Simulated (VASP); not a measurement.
A convergence study with VASP on InN (space group no. 216 when undisturbed): a few settings are varied, all else stays as given below, so the limit is that of these other settings. One atom is moved off its site, so that forces are finite.

```yaml
crystal:
  lattice:
    - [0.00000, 2.47755, 2.47755]
    - [2.47755, 0.00000, 2.47755]
    - [2.47755, 2.47755, 0.00000]
  atoms:
    - { symbol: In, position: [0.00583, 0.00583, 0.00583] }
    - { symbol: N, position: [0.25000, 0.25000, 0.25000] }
```

Level of theory: LDA (Ceperley-Alder, Perdew-Zunger), VASP's LDA PAW potentials (set 64) (plane waves; VASP 6.6.1). The last row used: 400 eV cut-off, 18×18×18 Γ-centred mesh shifted by (0.5, 0.5, 0.5), Fermi-Dirac smearing of 0.020 eV, potentials In_d N.

Unless said otherwise, spin-orbit coupling is left out, though it shifts the bands of the heavy elements here. All meshes here are shifted by (0.5, 0.5, 0.5) and so leave out Γ, where zinc-blende InN has its band edges. The gaps read on them are therefore too large for this level of theory, and still fall at the densest mesh.

```csv
setting,E (eV/atom),pressure (GPa),largest force (eV/Å),gap on the mesh (eV),irreducible k-points
2×2×2 mesh,-6.1376,-2.91,0.555,2.549,5
3×3×3 mesh,-6.1652,-3.05,0.552,1.660,16
4×4×4 mesh,___,___,0.552,___,30
5×5×5 mesh,-6.1670,-3.07,0.552,0.904,58
6×6×6 mesh,-6.1673,-3.07,0.552,0.718,91
7×7×7 mesh,-6.1675,-3.06,0.552,0.586,144
8×8×8 mesh,-6.1676,-3.05,0.552,0.488,204
9×9×9 mesh,-6.1676,-3.05,0.552,0.412,290
10×10×10 mesh,-6.1675,-3.06,0.552,0.352,385
11×11×11 mesh,-6.1674,-3.06,0.552,0.304,512
12×12×12 mesh,-6.1675,-3.06,0.552,0.263,650
13×13×13 mesh,-6.1675,-3.05,0.552,0.230,826
15×15×15 mesh,-6.1675,-3.05,0.552,___,1248
16×16×16 mesh,-6.1675,-3.06,0.552,0.155,1496
18×18×18 mesh,-6.1675,-3.06,0.552,0.120,2109
```

### Question
What belongs in the gaps?

### Answer

- 15×15×15 mesh, gap on the mesh (eV): 0.176
- 4×4×4 mesh, E (eV/atom): -6.1668
- 4×4×4 mesh, pressure (GPa): -3.09
- 4×4×4 mesh, gap on the mesh (eV): 1.187

Left out are rungs that failed or repeat a setting and relaxations that didn't move; long series are thinned to 24 rows.

The structure is a typed InN crystal (space group no. 216). The cell was not relaxed at this level, it is distorted from the ideal structure.
